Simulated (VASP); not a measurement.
Level of theory: LDA (Ceperley-Alder, Perdew-Zunger), VASP's LDA PAW potentials (set 64) (plane waves; VASP).

VASP input:

**KPOINTS**
```
Automatic mesh
0
Gamma
3 5 1
0 0 0
```

File POSCAR:
```
Fe
1
    8.0979000000     0.0000000000     0.0000000000
    2.0244750000     3.5064940000     0.0000000000
    0.0000000000     0.0000000000    19.4384000000
Fe
20
Direct
  0.3750000000   0.7500000000   0.3511860000
  0.8750000000   0.7500000000   0.3511860000
  0.2083340000   0.4166670000   0.3086670000
  0.7083340000   0.4166670000   0.3086670000
  0.2083340000   0.4166670000   0.4362240000
  0.7083340000   0.4166670000   0.4362240000
  0.0416660000   0.0833330000   0.3937050000
  0.5416660000   0.0833330000   0.3937050000
  0.0416660000   0.0833330000   0.5212620000
  0.5416660000   0.0833330000   0.5212620000
  0.3750000000   0.7500000000   0.4787430000
  0.8750000000   0.7500000000   0.4787430000
  0.3750000000   0.7500000000   0.6062950000
  0.8750000000   0.7500000000   0.6062950000
  0.2083340000   0.4166670000   0.5637810000
  0.7083340000   0.4166670000   0.5637810000
  0.2083340000   0.4166670000   0.6913330000
  0.7083340000   0.4166670000   0.6913330000
  0.0416660000   0.0833330000   0.6488140000
  0.5416660000   0.0833330000   0.6488140000
```

### INCAR
```
! general
SYSTEM   =  Fe
PREC     =  Accurate
ENCUT    =  300   ! plane-wave cut-off (eV)
LREAL    =  Auto   ! projection in real space or not
LASPH    =  T   ! aspherical one-centre terms

! electronic loop
EDIFF    =  1E-6   ! SCF stop (eV)
NELM     =  100
ALGO     =  Normal   ! blocked Davidson
LMAXMIX  =  4   ! l cut-off of mixed one-centre charges

! smearing
ISMEAR   =  0   ! Gaussian
SIGMA    =  0.2

! spin
ISPIN    =  2   ! spin-polarised

! ions
ISIF     =  2   ! forces and stress, cell fixed

! output
LWAVE    =  F
LCHARG   =  F
LORBIT   =  11   ! lm-projected
```

POTCAR, in this order: Fe (LDA.64 set). Program: vasp_std. The INCAR's line for the spin-polarised start is left out here.

At this cut-off the stress carries a Pulay error, which pulls relaxed volumes low. The cell holds a wide vacuum, so values per volume refer to the whole cell. Gaps are read on the run's mesh, which can miss a band edge. The run has a ferromagnetic start.

Question: Predict the energy per atom (σ→0), cell moment, largest force, band gap (on the k-mesh).

Answer: 
```yaml
energy per atom (σ→0): -8.491 eV/atom
cell_moment: 49.11 μB
band gap (on the k-mesh): none (metal, semimetal or under 0.01 eV)
largest_force: 1.743 eV/Å
```

OSZICAR:
```
...
DAV:  32    -0.170048236716E+03   -0.19832E-04   -0.83650E-07  3552   0.540E-03    0.122E-02
DAV:  33    -0.170048245912E+03   -0.91960E-05   -0.36516E-07  3064   0.562E-03    0.548E-03
DAV:  34    -0.170048248644E+03   -0.27323E-05   -0.26498E-07  2904   0.231E-03    0.398E-03
DAV:  35    -0.170048250926E+03   -0.22819E-05   -0.79232E-08  2976   0.181E-03    0.201E-03
DAV:  36    -0.170048254637E+03   -0.37114E-05   -0.16985E-07  3120   0.164E-03    0.634E-04
DAV:  37    -0.170048257328E+03   -0.26910E-05   -0.14844E-07  3144   0.838E-04    0.113E-03
DAV:  38    -0.170048257995E+03   -0.66687E-06   -0.22812E-08  2920   0.505E-04
   1 F= -.17004826E+03 E0= -.16981387E+03  d E =-.468770E+00  mag=    49.1114
```

The cell is an unrelaxed (111) slab of bcc iron, ten layers thick, with vacuum. The large forces are those on the surface atoms, which were held at their bulk positions.
